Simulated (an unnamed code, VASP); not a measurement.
# Two plane-wave programs on Hf2CO2

```
Hf C O
1.0
     3.32561    0.00000    0.00000
    -1.66280    2.82359    0.00000
     0.00000    0.00000   34.00000
Hf C O
2 1 2
Direct
  0.33104 0.66208 0.54036
  0.66896 0.33792 0.45964
  0.00000 0.00000 0.50000
  0.66742 0.33484 0.56748
  0.33258 0.66516 0.43252
```

Change from the starting cell: strain along x +0.020, atoms relaxed.

Alike in both runs: functional PBE; dispersion D3(BJ); k mesh 9 × 9 × 1; occupations gaussian, width 0.02 eV; no spin polarisation.

The unnamed code relaxed the structure, and its values are those at the end. VASP's run is a single point on that final structure, the one shown.

```csv
,VASP,unnamed code
version,VASP 6.6.1,unnamed code
potentials or method,"VASP PAW PBE potentials, release 64 (Hf_pv, C, O)","scalar-relativistic, plane waves, PAW"
plane-wave cutoff (eV),520,420
valence electrons in the cell,36,68
```

The unnamed code gave:

* gap on the k mesh at the Fermi level (eV): 1.01
* least direct gap on the mesh (eV): 2.06
* rms of the force components (eV/Å): 0.003

Question: What did VASP give for the same quantities?

Answer: gap on the k mesh at the Fermi level (eV): 1.04; least direct gap on the mesh (eV): 2.09; rms of the force components (eV/Å): 0.068.

The two sets of potentials don't hold the same shells in valence. The unnamed code warned: «stress_scf_threshold_loose».

Caveats: spin-orbit coupling is left out, which moves the levels of the heavy elements.

How long it took:

- unnamed code: 179 s of wall time on 1 thread (processor not recorded), started by `dft run input.yaml --threads 1 --pin off --max-ram 3072MiB --backend cpu --events-out ev --progress --plain --runs-dir out`.

Each time is that of a single run on a shared host, so it is rough. The unnamed code's time covers its whole relaxation, of 6 steps. The unnamed code was a development build. These times show the scale of the cost.
